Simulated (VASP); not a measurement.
Data:

```
CELL_PARAMETERS angstrom
      0.00000     1.73997     1.73997
      1.73997     0.00000     1.73997
      1.73997     1.73997     0.00000
ATOMIC_POSITIONS crystal
  Co 0.00000 0.00000 0.00000
```

All values below come from LDA (Ceperley-Alder, Perdew-Zunger), VASP's LDA PAW potentials (set 64) (plane waves; VASP 6.6.1). Numerical set-up: 300 eV cut-off, 13×13×13 Γ-centred mesh, Fermi-Dirac smearing of 0.10 eV, potentials Co.

At this cut-off the stress carries a Pulay error, which pulls relaxed volumes low. Energy and stress use the plane-wave basis of the starting cell. The run has a spin-polarised start.

Problem. The ions, cell shape and volume are relaxed. Which structure does the run end with?

Solution. 
```
CELL_PARAMETERS angstrom
      0.00000     1.71004     1.71004
      1.71004     0.00000     1.71004
      1.71004     1.71004     0.00000
ATOMIC_POSITIONS crystal
  Co 0.00000 0.00000 0.00000
```
Space group Fm-3m (225), at a tolerance of 0.03 Å. The cell ends with 1.48 μB, on the sites 1.48 μB.

Problem. How do energy and volume change from the first to the last step?

Solution. The energy (σ→0) changes by -18.2 meV/atom and the volume by -5.1 %, in 4 ionic steps.

The structure comes from a computed database's Co entry (Fm-3m); how it stands against other phases isn't given here. This run relaxes it. Symmetry was kept, so distortions that lower it aren't found. The run is one of a series of settings (EDIFFG = -0.01, IBRION = 2, ISIF = 3, NSW = 50 against the base run), some of them coarse on purpose.
